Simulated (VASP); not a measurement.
Computed with PBEsol GGA, VASP's PBE PAW potentials (set 64) (plane waves; VASP).

VASP input:

### POSCAR
```
HfSe2
12.3381350
  0.1501828967  -0.2601243869   0.0000000000
  0.1501828967   0.2601243869   0.0000000000
  0.0000000000   0.0000000000   0.4999999959
Hf Se
1 2
direct
  0.0000000000   0.0000000000   0.0000000000
  0.3333330000   0.6666670000   0.2549009723
  0.6666670000   0.3333330000   0.7450990277
```

### INCAR
```
SYSTEM = HfSe2
PREC = Accurate
ENCUT = 400
EDIFF = 1E-7
NELM = 100
ALGO = Normal
LREAL = .FALSE.
LASPH = .TRUE.
ISMEAR = 0
SIGMA = 0.05
GGA = PS
LMAXMIX = 6
LWAVE = .FALSE.
LCHARG = .FALSE.
LORBIT = 11
ICHARG = 11
```

**KPOINTS**
```
k-points along high-symmetry lines
10
Line-mode
Reciprocal
  0.000000   0.000000   0.000000 ! GAMMA
  0.500000   0.000000   0.000000 ! M

  0.500000   0.000000   0.000000 ! M
  0.333333   0.333333   0.000000 ! K

  0.333333   0.333333   0.000000 ! K
  0.000000   0.000000   0.000000 ! GAMMA

  0.000000   0.000000   0.000000 ! GAMMA
  0.000000   0.000000   0.500000 ! A

  0.000000   0.000000   0.500000 ! A
  0.500000   0.000000   0.500000 ! L

  0.500000   0.000000   0.500000 ! L
  0.333333   0.333333   0.500000 ! H

  0.333333   0.333333   0.500000 ! H
  0.000000   0.000000   0.500000 ! A

  0.500000   0.000000   0.500000 ! L
  0.500000   0.000000   0.000000 ! M

  0.333333   0.333333   0.500000 ! H
  0.333333   0.333333   0.000000 ! K
```

POTCAR, in this order: Hf_pv Se (PBE.64 set). Program: vasp_std. Read from the step before: CHGCAR.

The run wrote:

**OSZICAR**
```
       N       E                     dE             d eps       ncg     rms          rms(c)
DAV:   1     0.737188329097E+02    0.73719E+02   -0.96587E+03  2908   0.104E+03
DAV:   2    -0.172331277424E+02   -0.90952E+02   -0.89140E+02  3596   0.219E+02
DAV:   3    -0.212875327521E+02   -0.40544E+01   -0.39992E+01  3624   0.415E+01
DAV:   4    -0.213411849682E+02   -0.53652E-01   -0.53630E-01  3602   0.514E+00
DAV:   5    -0.213420377784E+02   -0.85281E-03   -0.85273E-03  3800   0.568E-01
DAV:   6    -0.213420632696E+02   -0.25491E-04   -0.25490E-04  3681   0.942E-02
DAV:   7    -0.213420642513E+02   -0.98166E-06   -0.98216E-06  3744   0.144E-02
DAV:   8    -0.213420643018E+02   -0.50509E-07   -0.50146E-07  3312   0.274E-03
   1 F= -.21342064E+02 E0= -.21342059E+02  d E =-.101663E-04
```

OUTCAR:
```
 val. band max:        3.3338824040   @ k =   0.0000   0.0000   0.0000

 cond. band min:       3.5727327377   @ k =   0.5000   0.0000   0.5000



 k-point     1 :       0.0000    0.0000    0.0000
  band No.  band energies     occupation
      1     -27.9019      2.00000
      2     -27.8246      2.00000
      3     -27.8246      2.00000
      4     -10.4197      2.00000
      5      -8.9269      2.00000
      6      -2.0493      2.00000
      7       0.6574      2.00000
      8       0.6574      2.00000
      9       3.2378      2.00000
     10       3.3339      1.99951
     11       3.3339      1.99951
     12       4.6912      0.00000
     13       4.6912      0.00000
     14       4.8877      0.00000
     15       7.6174      0.00000

 k-point     2 :       0.0556    0.0000    0.0000
  band No.  band energies     occupation
      1     -27.9009      2.00000
      2     -27.8294      2.00000
      3     -27.8257      2.00000
      4     -10.3860      2.00000
      5      -8.9267      2.00000
      6      -2.0025      2.00000
      7       0.5874      2.00000
      8       0.6737      2.00000
      9       2.9778      2.00000
     10       3.1935      2.00000
     11       3.2425      2.00000
     12       4.7128      0.00000
     13       4.8366      0.00000
     14       4.9861      0.00000
     15       7.7090      0.00000

 k-point     3 :       0.1111    0.0000    0.0000
  band No.  band energies     occupation
      1     -27.8981      2.00000
      2     -27.8430      2.00000
      3     -27.8287      2.00000
      4     -10.2874      2.00000
      5      -8.9260      2.00000
      6      -1.8645      2.00000
      7       0.4111      2.00000
      8       0.7188      2.00000
      9       2.2375      2.00000
     10       2.8944      2.00000
     11       3.2043      2.00000
     12       4.6198      0.00000
     13       5.1451      0.00000
     14       5.2221      0.00000
     15       7.5422      0.00000

...
```

The density is held fixed in this step, so its total energy and stress have no physical meaning. Without a dispersion term in the relaxation, distances and binding between the weakly bound layers, chains or molecules are unreliable, and so is what depends on them. Unless said otherwise, spin-orbit coupling is left out, though it shifts the bands of the heavy elements here.

The compound is HfSe2 in the 1T layered structure. It was relaxed first.
